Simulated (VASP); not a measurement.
Input:

```yaml
crystal:
  lattice:
    - [1.50797, -2.61188, 0.00000]
    - [1.50797, 2.61188, 0.00000]
    - [0.00000, 0.00000, 3.34312]
  atoms:
    - { symbol: Al, position: [0.00000, 0.00000, 0.00000] }
    - { symbol: B, position: [0.33333, 0.66667, 0.50000] }
    - { symbol: B, position: [0.66667, 0.33333, 0.50000] }
```

These are vdW-DF2, VASP's PBE PAW potentials (set 64) (plane waves; VASP) values and carry that method's errors. Settings: 520 eV cut-off, Gaussian smearing of 0.050 eV, potentials Al B.

Q: Estimate the band gap (along the path) with the smallest direct gap where there is one.

A: 
```
Quantity                                                     Result
-------------------------  ----------------------------------------
band gap (along the path)  none (metal, semimetal or under 0.01 eV)
```

Only differences to runs with the same potentials and settings are physical.

The compound is AlB2 in the AlB2 type structure. It was relaxed first. The electron count is odd and the run is not spin-polarised, which forces a metal.
